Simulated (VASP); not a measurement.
**Si₂N₂O (space group Cmc2_1): computed properties**

Level of theory: PBEsol GGA, VASP's PBE PAW potentials (set 64) (plane waves; VASP).

For Si2N2O, the space group is Cmc2_1 (36) and the cell is a = 8.9330 Å, b = 5.5245 Å, c = 4.8698 Å, α = β = γ = 90.00°. The volume per atom is 12.02 Å³/atom and the band gap (over mesh and band path) is 4.92 eV. The smallest direct gap (over mesh and band path) is 4.92 eV and the band-edge character is direct, Γ to Γ. The density is 2.77 g/cm³. The mean ε∞ (independent particles) is 3.52.

```yaml
crystal:
  lattice:
    - [4.46649, -2.76226, 0.00000]
    - [4.46649, 2.76226, 0.00000]
    - [0.00000, 0.00000, 4.86985]
  atoms:
    - { symbol: Si, position: [0.32740, 0.02661, 0.72916] }
    - { symbol: Si, position: [0.67260, 0.97339, 0.22916] }
    - { symbol: Si, position: [0.97339, 0.67260, 0.72916] }
    - { symbol: Si, position: [0.02661, 0.32740, 0.22916] }
    - { symbol: N, position: [0.34291, 0.09568, 0.38461] }
    - { symbol: N, position: [0.65709, 0.90432, 0.88461] }
    - { symbol: N, position: [0.90432, 0.65709, 0.38461] }
    - { symbol: N, position: [0.09568, 0.34291, 0.88461] }
    - { symbol: O, position: [0.20933, 0.79067, 0.77972] }
    - { symbol: O, position: [0.79067, 0.20933, 0.27972] }
```

The structure comes from a computed database's Si2N2O entry (Cmc2_1), a phase known from measurement. It was relaxed first. Symmetry was kept, so distortions that lower it aren't found.
